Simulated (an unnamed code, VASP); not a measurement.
## Zr7Si7HWC7S2N6 (SiC/WS2/ZrN): VASP beside the unnamed code

One calculation is typed for both programs; each brings its own data sets and cutoff. How far apart do they land? The cell is taken from a series of runs on this material, whose earlier steps may have relaxed, scaled, displaced or heated it; both programs get it as it stands.

Main program and level: unnamed code; plane waves, with VASP 6.6.1 beside it; single point at LDA.

## Step 1: The structure

The cell holds 31 atoms: 7 C, 7 Si, 2 S, 1 W, 7 Zr, 6 N and 1 H. Cell: a = 3.097 Å, b = 3.097 Å, c = 54.969 Å, α = 90.0°, β = 90.0°, γ = 120.0°. It derives from  (SiC/WS2/ZrN). Vacuum lies along c.

Structure file:

```xyz
31
Lattice="3.0970 0.0000 0.0000 -1.5485 2.6821 0.0000 0.0000 0.0000 54.9686" Properties=species:S:1:pos:R:3
C     1.5485    0.8940    8.1000
C     0.0000    0.0000   10.6074
C     0.0000    1.7881   13.1147
C     1.5485    0.8940   15.6221
C     0.0000    0.0000   18.1294
C     0.0000    1.7881   20.6368
C     1.5485    0.8940   23.1561
Si    0.0000    0.0000    8.7226
Si    0.0000    1.7881   11.2300
Si    1.5485    0.8940   13.7373
Si    0.0000    0.0000   16.2447
Si    0.0000    1.7881   18.7521
Si    1.5485    0.8940   21.2594
Si    0.0000    0.0000   23.7372
S     0.0000    1.7881   26.1343
S     0.0000    1.7881   29.5014
W     0.0000    0.0000   27.7710
Zr    1.5485    0.8940   31.6582
Zr    0.0000    1.7881   34.3598
Zr    0.0000    0.0000   37.0816
Zr    1.5485    0.8940   39.8033
Zr    0.0000    1.7881   42.5251
Zr    0.0000    0.0000   45.2468
Zr    1.5485    0.8940   47.9686
N     0.0000    0.0000   33.0281
N     1.5485    0.8940   35.7207
N     0.0000    1.7881   38.4424
N     0.0000    0.0000   41.1642
N     1.5485    0.8940   43.8859
N     0.0000    1.7881   46.6077
H     1.5485    0.8940    7.0000
```

## Step 2: unnamed code: single point, LDA

The unnamed code runs on its default PAW (the set named soft_2) files.

A single point gives forces, pressure and levels at one fixed geometry, so differences don't come from the geometry; what else differs is listed under the comparison.

The input, input.yaml:

```yaml
crystal:
  lattice:
    - [3.097, 0.0, 0.0]
    - [-1.5485, 2.6820806755, 0.0]
    - [0.0, 0.0, 54.9685804979]
  atoms:
    - { symbol: C, position: [0.66666667, 0.33333333, 0.1473569069] }
    - { symbol: Si, position: [0.0, 0.0, 0.1586838946] }
    - { symbol: C, position: [0.0, 0.0, 0.1929712607] }
    - { symbol: Si, position: [0.33333333, 0.66666667, 0.2042982483] }
    - { symbol: C, position: [0.33333333, 0.66666667, 0.2385856144] }
    - { symbol: Si, position: [0.66666667, 0.33333333, 0.2499126021] }
    - { symbol: C, position: [0.66666667, 0.33333333, 0.2841999681] }
    - { symbol: Si, position: [0.0, 0.0, 0.2955269558] }
    - { symbol: C, position: [0.0, 0.0, 0.3298143219] }
    - { symbol: Si, position: [0.33333333, 0.66666667, 0.3411413095] }
    - { symbol: C, position: [0.33333333, 0.66666667, 0.3754286756] }
    - { symbol: Si, position: [0.66666667, 0.33333333, 0.3867556633] }
    - { symbol: C, position: [0.66666667, 0.33333333, 0.4212599427] }
    - { symbol: Si, position: [0.0, 0.0, 0.4318324624] }
    - { symbol: S, position: [0.33333333, 0.66666667, 0.4754412116] }
    - { symbol: W, position: [0.0, 0.0, 0.5052159229] }
    - { symbol: S, position: [0.33333333, 0.66666667, 0.5366957507] }
    - { symbol: Zr, position: [0.66666667, 0.33333333, 0.5759333674] }
    - { symbol: "N", position: [0.0, 0.0, 0.6008545645] }
    - { symbol: Zr, position: [0.33333333, 0.66666667, 0.625080717] }
    - { symbol: "N", position: [0.66666667, 0.33333333, 0.6498380977] }
    - { symbol: Zr, position: [0.0, 0.0, 0.6745954785] }
    - { symbol: "N", position: [0.33333333, 0.66666667, 0.6993528593] }
    - { symbol: Zr, position: [0.66666667, 0.33333333, 0.7241102401] }
    - { symbol: "N", position: [0.0, 0.0, 0.7488676209] }
    - { symbol: Zr, position: [0.33333333, 0.66666667, 0.7736250017] }
    - { symbol: "N", position: [0.66666667, 0.33333333, 0.7983823825] }
    - { symbol: Zr, position: [0.0, 0.0, 0.8231397633] }
    - { symbol: "N", position: [0.33333333, 0.66666667, 0.8478971441] }
    - { symbol: Zr, position: [0.66666667, 0.33333333, 0.8726545249] }
    - { symbol: H, position: [0.66666667, 0.33333333, 0.1273454751] }
kpoints:
  mp_grid: { grid: [12, 12, 1] }
scf:
  occupations: { method: fermi_dirac, width: 0.1 }
  max_iter: 150
hamiltonian:
  xc: lda
efield:
  axis: 3
  dipole_correction: true
output:
  transmission:
    kmesh: [18, 18]
    e_range: [-2.5, 2.5]
    de: 0.05
    leads: [[5, 7], [23, 25]]
  dos: { projected: true, e_range: [-6, 5], de: 0.05 }
  write_potential: true
  write_density: true
  volumetric_format: npy
```

Run with:

```bash
> dft run input.yaml --threads 4 --pin off --max-ram 16384MiB --backend cpu --events-out ev --progress --plain --runs-dir out
```

Numbers of over 12 decimals in the logs are rounded to 6 here.

The log of the run:

```text
Engine: dft, aarch64-unknown-linux-gnu
Pseudopotentials: kind: paw
Pseudopotential: C, paw, valence charge 4, recommended cutoff 420 eV (normal), C.paw
Pseudopotential: Si, paw, valence charge 4, recommended cutoff 420 eV (normal), Si.paw
Pseudopotential: S, paw, valence charge 6, recommended cutoff 420 eV (normal), S.paw
Pseudopotential: W, paw, valence charge 14, recommended cutoff 420 eV (normal), W.paw
Pseudopotential: Zr, paw, valence charge 12, recommended cutoff 420 eV (normal), Zr.paw
Pseudopotential: N, paw, valence charge 5, recommended cutoff 420 eV (normal), N.paw
Pseudopotential: H, paw, valence charge 1, recommended cutoff 420 eV (normal), H.paw
Functional definition: SPW92
  exchange = slater_x
  correlation = pw_c
Crystal: 31 atoms, lattice volume = 456.591 Å³
Basis set: ecut = 420 eV, 8895 PW (Γ)
Bands: 130, of which v1, the nominal top of the filled ones, is band 99 counted from 1 (98 counted from 0)
Symmetry: 6 space group operations
Space group: P3m1 (ITA 156), of the structure as read, at distance tolerance 7.7e-5 Å
k-points: 19 of 144 (time reversal used)
Non-local potential: C, projectors of the file, l = 0: 2, l = 1: 2, l = 2: 1
Non-local potential: Si, projectors of the file, l = 0: 2, l = 1: 2, l = 2: 2
Non-local potential: S, projectors of the file, l = 0: 2, l = 1: 2, l = 2: 2
Non-local potential: W, projectors of the file, l = 0: 3, l = 1: 2, l = 2: 2, l = 3: 1
Non-local potential: Zr, projectors of the file, l = 0: 3, l = 1: 2, l = 2: 2, l = 3: 2
Non-local potential: N, projectors of the file, l = 0: 2, l = 1: 2, l = 2: 1
Non-local potential: H, projectors of the file, l = 0: 2, l = 1: 1
PAW form: soft (Blöchl's): semilocal exchange-correlation on the pseudo side does not see the compensation charge
PAW frozen core: C, regenerated for the run's functional, and the local potential with it (the file was generated under x = pbe(κ = 0.804, μ = 0.219515), c = pbe(β = 0.066725))
PAW frozen core: Si, regenerated for the run's functional, and the local potential with it (the file was generated under x = pbe(κ = 0.804, μ = 0.219515), c = pbe(β = 0.066725))
PAW frozen core: S, regenerated for the run's functional, and the local potential with it (the file was generated under x = pbe(κ = 0.804, μ = 0.219515), c = pbe(β = 0.066725))
PAW frozen core: W, regenerated for the run's functional, and the local potential with it (the file was generated under x = pbe(κ = 0.804, μ = 0.219515), c = pbe(β = 0.066725))
PAW frozen core: Zr, regenerated for the run's functional, and the local potential with it (the file was generated under x = pbe(κ = 0.804, μ = 0.219515), c = pbe(β = 0.066725))
PAW frozen core: N, regenerated for the run's functional, and the local potential with it (the file was generated under x = pbe(κ = 0.804, μ = 0.219515), c = pbe(β = 0.066725))
PAW one-centre angular grid: C, 110 points (default); XC on 64 Gauss nodes
PAW one-centre angular grid: Si, 110 points (default); XC on 64 Gauss nodes
PAW one-centre angular grid: S, 110 points (default); XC on 64 Gauss nodes
PAW one-centre angular grid: W, 590 points (default); XC on 64 Gauss nodes
PAW one-centre angular grid: Zr, 590 points (default); XC on 64 Gauss nodes
PAW one-centre angular grid: N, 110 points (default); XC on 64 Gauss nodes
PAW one-centre angular grid: H, 110 points (default); XC on 64 Gauss nodes
Initial density: superposition of atomic densities (neutral atoms: chi_scale 0, normalization atom), corrected by the library's trained network
Initial wavefunctions: pseudopotential atomic-orbital guess
Functional: x = slater, c = lda
SCF iter   1: F=—  HF=-48659.603661 eV  |F-HF|=—  |Δ(HF+E_count)|=         —  Δρ=1.16e-2  dr2=3.90e1  ethr=1.77e-3  p=-0.143 e·Å  D=-5.66e-2 V/Å  ΔV_dip=3.11 eV  dr2_dipole=3.14e-2  V_vac-E_F(+/−)=5.59/2.55 eV  ⟨swp⟩=8.1  Hψ=12672  notcnv=0  defer=25
efield: sawtooth ramp at fractional position 0.9500 (placed from the atoms, in the widest stretch of the axis that holds none; the zero of the levels goes with the place), width 0.1000; the density the first Hamiltonian is built on has a dipole p = -0.143 e·Å; the dipole correction subtracts the counter field D = -5.66e-2 V/Å, which shifts the + side's vacuum level by +3.11 eV against the − side's; the planar-averaged density in the ramp window peaks in size at 2.0e-3 e/Å³
preconditioner: auto → LDOS  [metal: Δε(μ)=0.032 eV  Ē_g=9.545 eV  σ=0.100 eV  W_gap=0.08  n_scr=82 (ndim 8)  ℏωp=20.0 eV  f_vac=0.210  D(μ)=7.80/eV (n_scr^D=30)  β→1.0]
SCF iter   2: F=—  HF=-48659.655878 eV  |F-HF|=—  |Δ(HF+E_count)|=   5.22e-2  Δρ=1.33e-2  dr2=2.38e1  ethr=1.77e-3  p=0.057 e·Å  D=2.25e-2 V/Å  ΔV_dip=-1.23 eV  dr2_dipole=4.73e1  V_vac-E_F(+/−)=4.72/5.98 eV  ⟨swp⟩=3.7  Hψ=3962  notcnv=0  defer=138
[...]
SCF converged after 19 iterations
Free energy (F): -48659.098367 eV
Harris-Foulkes:  -48659.098367 eV  (|F-HF|=5.93e-8)
Internal energy: -48658.835617 eV  (E = F + TS)
E sigma→0 (E₀):  -48658.966992 eV
Entropy (-TS):   -0.262751 eV (-8.476 meV/atom)
Fermi energy:    10.204451 eV
Dipole field:    D = -0.027353 V/Å  (p = -0.069020 e·Å, saw-weighted, corrected)
Work function:   Φ+ = 4.6586 eV (in doubt: plateau slope 1.6e-1 eV/Å)   Φ− = 3.1783 eV
Levels:          The Fermi level and band energies are counted from a zero that moves with the ramp; work functions are not
Vacuum region:   at the solve's end the planar-averaged density reaches 1.38e-3 e/Å³ inside the ramp window [0.9318, 0.0682] (bound 1e-5 e/Å³)
--- Per-component energies (eV) ---
  E_band       = -1113.754162
  E_kinetic    = 4792.497427
  E_local      = -341264.803517  (includes V_loc(G=0)·N_el)
  E_nonlocal   = 1303.330591
  E_hartree    = 168980.841734
  E_xc         = -2701.208169
  E_vxc        = -3010.291343  (∫ρ·V_xc dr)
  E_paw        = -34143.574444  (= ΣΔE_a)
  E_vpaw       = -916.606554  (= ΣTr[D̂ρ^β])
  E_aug_tail   = -0.000544  (compensation charges beyond the density's cutoff)
  E_efield     = 0.000944  (sawtooth field / dipole correction)
  E_vefield    = 20.390044  (∫n·V_field dr)
  E_ewald      = 154369.387599
  E_core_change = 4.692761  (= ΣΔE_core)
  E_smearing   = -0.262751  (= −TS)
  E_closure    = 0.000000  (closes the sum)
  Σ components = -48659.098367   (vs F -48659.098367, Δ=0.00e0)
--- Band table (eV; the first three rows and the last of 19) ---
  k-point 0: bands = [... 95 lower, 9.6118, 10.0261, 10.1577, 10.1577, 10.4719, 10.4719, 10.6547, 10.8462, ... 27 higher]
  k-point 1: bands = [... 95 lower, 9.5580, 9.8062, 10.0974, 10.3401, 10.3911, 10.5044, 10.5728, 10.8429, ... 27 higher]
  k-point 2: bands = [... 95 lower, 9.2649, 9.6010, 9.8057, 10.1548, 10.4230, 10.6688, 10.7477, 10.9105, ... 27 higher]
  k-point 18: bands = [... 95 lower, 10.1670, 10.3357, 10.3694, 10.7476, 11.2056, 11.2526, 11.2570, 11.3860, ... 27 higher]
--- Transmission ---
  basis      : 73 plane waves across, 50 finite elements along
  points     : 37, standing for a mesh of 18 x 18
  energies   : 101 from -2.500000 to 2.500000 eV about the Fermi level, 0.050000 eV apart; the leads are filled to 0.000000 eV, and channels, transmission and decay are at 0.000000 eV
  crystal 0  : C1Si1, at the sites [5, 7], period 2.5074 Å, over 15.04 Å; its Hamiltonian steps by up to 33.4 meV: too much for a lead, lay more layers or, if its atoms are ordered, name the step of that order
    offset         : up to 0.0000 Å between an atom of the period and one for which it stands
    channels       : 0.000000e0 a spin
    conductance    : none, the energies end too early or step too widely for 300 K: set another output.transmission.e_range or a lower de, or, where they end at an eighth of basis.ecutwfc, a higher one
    slowest decay  : 0.0907 /Å at (0.5000, 0.0000)
  crystal 1  : Zr1N1, at the sites [23, 25], period 2.7218 Å, over 14.97 Å; its Hamiltonian steps by up to 43.5 meV: too much for a lead, lay more layers or, if its atoms are ordered, name the step of that order
    offset         : up to 0.0000 Å between an atom of the period and one for which it stands
    channels       : 1.240741e0 a spin
    conductance    : none, the energies end too early or step too widely for 300 K: set another output.transmission.e_range or a lower de, or, where they end at an eighth of basis.ecutwfc, a higher one
    slowest decay  : 0.4374 /Å at (0.3333, 0.3333)
  junction   : crystal 0 to crystal 1, 16.88 to 39.63 Å
    transmission   : 0.000000e0 a spin
    conductance    : none, the energies end too early or step too widely for 300 K: set another output.transmission.e_range or a lower de, or, where they end at an eighth of basis.ecutwfc, a higher one
```

The job ended after 2.9 min (4 threads of Arm Neoverse V2, shared host; peak memory 2.4 GiB).

## Step 3: VASP: single point, LDA

The same cell, functional (in two slightly different forms), mesh and smearing now go to VASP, with its own data sets and cutoff.

Lines of VASP's logs that name or quote its potential files are left out.

The input, INCAR:

```
SYSTEM = Zr7Si7HWC7S2N6
PREC = Accurate
ENCUT = 520
EDIFF = 1E-06
NELM = 200
ISMEAR = -1
SIGMA = 0.1
LREAL = Auto
ALGO = All
GGA = CA
LORBIT = 11
LWAVE = .FALSE.
LCHARG = .FALSE.
NCORE = 8
ISIF = 2
LDIPOL = .TRUE.
IDIPOL = 3
DIPOL = 0.5 0.5 0.471
LVHAR = .TRUE.
```

The input, POSCAR:

```
Zr7Si7HWC7S2N6
1.0
    3.0970000000      0.0000000000      0.0000000000
   -1.5485000000      2.6820806755      0.0000000000
    0.0000000000      0.0000000000     54.9685804979
C Si S W Zr N H
7 7 2 1 7 6 1
Direct
    0.6666666700      0.3333333300      0.1473569069
    0.0000000000      0.0000000000      0.1929712607
    0.3333333300      0.6666666700      0.2385856144
    0.6666666700      0.3333333300      0.2841999681
    0.0000000000      0.0000000000      0.3298143219
    0.3333333300      0.6666666700      0.3754286756
    0.6666666700      0.3333333300      0.4212599427
    0.0000000000      0.0000000000      0.1586838946
    0.3333333300      0.6666666700      0.2042982483
    0.6666666700      0.3333333300      0.2499126021
    0.0000000000      0.0000000000      0.2955269558
    0.3333333300      0.6666666700      0.3411413095
    0.6666666700      0.3333333300      0.3867556633
    0.0000000000      0.0000000000      0.4318324624
    0.3333333300      0.6666666700      0.4754412116
    0.3333333300      0.6666666700      0.5366957507
    0.0000000000      0.0000000000      0.5052159229
    0.6666666700      0.3333333300      0.5759333674
    0.3333333300      0.6666666700      0.6250807170
    0.0000000000      0.0000000000      0.6745954785
    0.6666666700      0.3333333300      0.7241102401
    0.3333333300      0.6666666700      0.7736250017
    0.0000000000      0.0000000000      0.8231397633
    0.6666666700      0.3333333300      0.8726545249
    0.0000000000      0.0000000000      0.6008545645
    0.6666666700      0.3333333300      0.6498380977
    0.3333333300      0.6666666700      0.6993528593
    0.0000000000      0.0000000000      0.7488676209
    0.6666666700      0.3333333300      0.7983823825
    0.3333333300      0.6666666700      0.8478971441
    0.6666666700      0.3333333300      0.1273454751
```

The input, KPOINTS:

```
Automatic mesh
0
Gamma
12 12 1
0 0 0
```

Potentials, in the order of the species: C, Si, S, W, Zr_sv, N and H (LDA family, release 64).

Run with:

```bash
> mpirun -np 8 vasp_std
```

The log of the run:

```text
[banner, memory and clock lines left out]
running    8 mpi-ranks, on    1 nodes
[...]
|                                                                             |
|           W    W    AA    RRRRR   N    N  II  N    N   GGGG   !!!           |
|           W    W   A  A   R    R  NN   N  II  NN   N  G    G  !!!           |
|           W    W  A    A  R    R  N N  N  II  N N  N  G       !!!           |
|           W WW W  AAAAAA  RRRRR   N  N N  II  N  N N  G  GGG   !            |
|           WW  WW  A    A  R   R   N   NN  II  N   NN  G    G                |
|           W    W  A    A  R    R  N    N  II  N    N   GGGG   !!!           |
|                                                                             |
|     For optimal performance we recommend to set                             |
|       NCORE = 2 up to number-of-cores-per-socket                            |
|     NCORE specifies how many cores store one orbital (NPAR=cpu/NCORE).      |
|     This setting can greatly improve the performance of VASP for DFT.       |
[...]
gam= 2.650 trial= 0.062  step=  0.0388 mean=  0.0619
CGA: 142    -0.287007216019E+03   -0.45044E-05   -0.45020E-05  2147   0.336E-04  -0.437E-07
 gam= 0.145 g(H,U,f)=  0.194E-04 0.124E-04 0.175E-05 ort(H,U,f) = 0.401E-04-0.364E-04-0.373E-05
 gam= 0.145 trial= 0.060  step=  0.0482 mean=  0.0596
CGA: 143    -0.287007216828E+03   -0.80896E-06   -0.80956E-06  2147   0.324E-03  -0.156E-07
 gam= 9.636 g(H,U,f)=  0.194E-04 0.158E-03 0.146E-03 ort(H,U,f) = 0.224E-04-0.126E-04-0.981E-05
 gam= 9.636 trial= 0.058  step=  0.0226 mean=  0.0585
CGA: 144    -0.287007220490E+03   -0.36611E-05   -0.36588E-05  2147   0.750E-04  -0.710E-07
 gam= 0.232 g(H,U,f)=  0.168E-04 0.469E-04 0.114E-04 ort(H,U,f) = 0.994E-04-0.790E-04-0.205E-04
 gam= 0.232 trial= 0.055  step=  0.0525 mean=  0.0549
CGA: 145    -0.287007222459E+03   -0.19694E-05   -0.19697E-05  2147   0.331E-04  -0.951E-07
 gam= 0.441 g(H,U,f)=  0.137E-04 0.153E-04 0.409E-05 ort(H,U,f) = 0.191E-04-0.160E-04-0.320E-05
 gam= 0.441 trial= 0.055  step=  0.0508 mean=  0.0547
CGA: 146    -0.287007223299E+03   -0.83979E-06   -0.83992E-06  2147   0.746E-04  -0.238E-07
 gam= 2.256 g(H,U,f)=  0.140E-04 0.409E-04 0.198E-04 ort(H,U,f) = 0.174E-04-0.124E-04-0.497E-05
 gam= 2.256 trial= 0.054  step=  0.0171 mean=  0.0543
 final diagonalization occupied
   1 F= -.28700722E+03 E0= -.28687593E+03  d E =-.262579E+00
```

Parts of OUTCAR (step 3):

```text
  Total        3.8839508      3.8839508    -11.5761388     -0.0000000      0.0000000      0.0000000
  in kB       13.6287724     13.6287724    -40.6206382     -0.0000000      0.0000000      0.0000000
  external PRESSURE =      -4.4543645 kB  Pullay stress =       0.0000000 kB

 POSITION                                       TOTAL-FORCE (eV/Angst)
 -----------------------------------------------------------------------------------
      1.54850      0.89403      8.10000        -0.000000     -0.000000      1.017602
      0.00000      0.00000     10.60736         0.000000      0.000000     -0.036834
     -0.00000      1.78805     13.11471         0.000000      0.000000     -0.006813
      1.54850      0.89403     15.62207         0.000000      0.000000      0.019868
      0.00000      0.00000     18.12943         0.000000      0.000000      0.034879
     -0.00000      1.78805     20.63678         0.000000     -0.000000      0.106032
      1.54850      0.89403     23.15606         0.000000      0.000000     -0.077715
      0.00000      0.00000      8.72263        -0.000000      0.000000     -0.585357
     -0.00000      1.78805     11.22998         0.000000      0.000000      0.004743
      1.54850      0.89403     13.73734         0.000000     -0.000000      0.001951
      0.00000      0.00000     16.24470        -0.000000      0.000000     -0.006827
     -0.00000      1.78805     18.75205         0.000000      0.000000     -0.074415
      1.54850      0.89403     21.25941        -0.000000     -0.000000     -0.061920
      0.00000      0.00000     23.73722         0.000000      0.000000     -0.001355
[...]
-----------------------------------------------------------------------------------
    total drift:                               -0.000017      0.000010     -0.214375

  FREE ENERGIE OF THE ION-ELECTRON SYSTEM (eV)
  ---------------------------------------------------
  free  energy   TOTEN  =      -287.0072232988 eV

  energy  without entropy=     -286.7446443144  energy(sigma->0) =     -286.87593381

[... 3 further parts left out ...]
[key lines of the parts left out:]
E-fermi :   7.2254
```

This run has no spin polarisation, so a moment on W, if there is one, isn't seen. Its electron count is odd, so without a moment it is a metal by construction. The data set W keeps the semicore shell frozen, which is cheaper and a little less accurate.

## Step 4: Side by side

Known differences besides the potentials themselves: the two LDA forms differ slightly; the data sets hold 197 valence electrons in the unnamed code (default PAW (the set named soft_2) files) and 189 in VASP; the cutoff is 420 eV in the unnamed code and 520 eV in VASP (PREC = Accurate, projectors in real space); VASP's log shows a relativistic correction to its local exchange, the unnamed code's none. Total energies have different zeros and are not compared.

Compared:

```csv
quantity,unnamed code,VASP,difference
"work function, lower of the two faces (eV)",3.18,3.19,-0.01
"work function, higher of the two faces (eV)",4.66,4.69,-0.03
```

## Step 5: Results

| Quantity | Value |
| --- | --- |
| difference in work function, higher of the two faces (single point, LDA) | -0.027 eV |

**Reading.** The difference in work function, higher of the two faces is -0.027 eV (single point, LDA). Such differences can come from data sets, numerical settings and the points named under the comparisons, not from the functional's error against experiment.

[Lines on the potential files, build, host, timing and source positions are cut from VASP's logs without a mark.]

[Logs are printed without paths, hosts, clocks, repeated set-up lines and the standing remarks that a program may print on its own settings, such as how far it seeks lower states.]

[Hosts, paths, dates, database ids (printed as entryN), source tags and the programs' standing remarks are cut or masked in the printed files.]
